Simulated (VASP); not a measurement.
All values below come from PBEsol GGA, VASP's PBE PAW potentials (set 64) (plane waves; VASP 6.6.1).

Input for VASP

### INCAR
```
ALGO = Normal
EDIFF = 1E-6
ENCUT = 300
GGA = PS
ISIF = 2
ISMEAR = -1
LASPH = .True.
LCHARG = .False.
LMAXMIX = 4
LREAL = .False.
LWAVE = .False.
NELM = 100
PREC = Accurate
SIGMA = 0.1
SYSTEM = ZrS2
```

File POSCAR:
```
ZrS2
1.0
  3.5728920000   0.0000000000   0.0000000000
 -1.7864460000   3.0942150000   0.0000000000
  0.0000000000   0.0000000000  12.9100000000
Zr S
1 2
Cartesian
  0.0000000000   0.0000000000   6.4550000000
 -0.0000017864   2.0628110314   7.9099957300
  1.7864477864   1.0314039686   5.0000042700
```

KPOINTS:
```
Automatic mesh
0
Gamma
6 6 1
0 0 0
```

POTCAR, in this order: Zr_sv S (PBE.64 set). Program: vasp_std.

Output

**OSZICAR**
```
       N       E                     dE             d eps       ncg     rms          rms(c)
DAV:   1     0.138675248120E+03    0.13868E+03   -0.89625E+03   280   0.822E+02
DAV:   2    -0.109205728211E+02   -0.14960E+03   -0.14595E+03   296   0.238E+02
DAV:   3    -0.240757797731E+02   -0.13155E+02   -0.13017E+02   424   0.640E+01
DAV:   4    -0.243471716286E+02   -0.27139E+00   -0.27133E+00   320   0.888E+00
DAV:   5    -0.243600477953E+02   -0.12876E-01   -0.12876E-01   368   0.131E+00    0.189E+01
DAV:   6    -0.225757102394E+02    0.17843E+01   -0.69405E+00   256   0.153E+01    0.904E+00
DAV:   7    -0.224709057964E+02    0.10480E+00   -0.74390E-01   352   0.504E+00    0.285E+00
DAV:   8    -0.224712203461E+02   -0.31455E-03   -0.66475E-02   320   0.164E+00    0.873E-01
DAV:   9    -0.224682854101E+02    0.29349E-02   -0.56032E-03   352   0.575E-01    0.394E-01
DAV:  10    -0.224670466448E+02    0.12388E-02   -0.19342E-03   288   0.279E-01    0.992E-02
DAV:  11    -0.224668111839E+02    0.23546E-03   -0.20735E-04   312   0.807E-02    0.413E-02
DAV:  12    -0.224666340761E+02    0.17711E-03   -0.56971E-04   304   0.952E-02    0.406E-02
DAV:  13    -0.224672044950E+02   -0.57042E-03   -0.20649E-04   288   0.735E-02    0.346E-02
DAV:  14    -0.224673831364E+02   -0.17864E-03   -0.32305E-05   320   0.297E-02    0.265E-02
DAV:  15    -0.224675823315E+02   -0.19920E-03   -0.10410E-05   304   0.192E-02    0.217E-02
DAV:  16    -0.224676109920E+02   -0.28660E-04   -0.13867E-06   264   0.866E-03    0.110E-02
DAV:  17    -0.224676180201E+02   -0.70281E-05   -0.23671E-07   248   0.291E-03    0.289E-03
DAV:  18    -0.224676205408E+02   -0.25207E-05   -0.10965E-07   240   0.181E-03    0.757E-04
DAV:  19    -0.224676209479E+02   -0.40707E-06   -0.21721E-08   240   0.834E-04
   1 F= -.22467621E+02 E0= -.22466571E+02  d E =-.209951E-02
```

File OUTCAR:
```
------------------------ aborting loop because EDIFF is reached ----------------------------------------
  FORCE on cell =-STRESS in cart. coord.  units (eV):
  Direction    XX          YY          ZZ          XY          YZ          ZX
  --------------------------------------------------------------------------------------
  Total        1.5536365      1.5536363      0.6024217     -0.0000000      0.0000000      0.0000000
  in kB       17.4406786     17.4406759      6.7626135     -0.0000000      0.0000000      0.0000000
  external PRESSURE =      13.8813227 kB  Pullay stress =       0.0000000 kB
  volume of cell :      142.72
      direct lattice vectors                 reciprocal lattice vectors
     3.572892000  0.000000000  0.000000000     0.279885314  0.161591874  0.000000000
    -1.786446000  3.094215000  0.000000000     0.000000000  0.323183748  0.000000000
     0.000000000  0.000000000 12.910000000     0.000000000  0.000000000  0.077459334
 POSITION                                       TOTAL-FORCE (eV/Angst)
 -----------------------------------------------------------------------------------
      0.00000      0.00000      6.45500        -0.000000      0.000000      0.000000
     -0.00000      2.06281      7.91000        -0.000000      0.000000      0.287283
      1.78645      1.03140      5.00000         0.000000     -0.000000     -0.287283
 -----------------------------------------------------------------------------------
    total drift:                                0.000000     -0.000000      0.000000
  FREE ENERGIE OF THE ION-ELECTRON SYSTEM (eV)
  ---------------------------------------------------
  free  energy   TOTEN  =       -22.4676209479 eV

  energy  without entropy=      -22.4655214403  energy(sigma->0) =      -22.46657119
```
(Selected blocks of OUTCAR.)

At this cut-off the stress carries a Pulay error, which pulls relaxed volumes low. The cell holds a wide vacuum, so values per volume refer to the whole cell.

The cell is a sheet with vacuum, built from a generated structure.
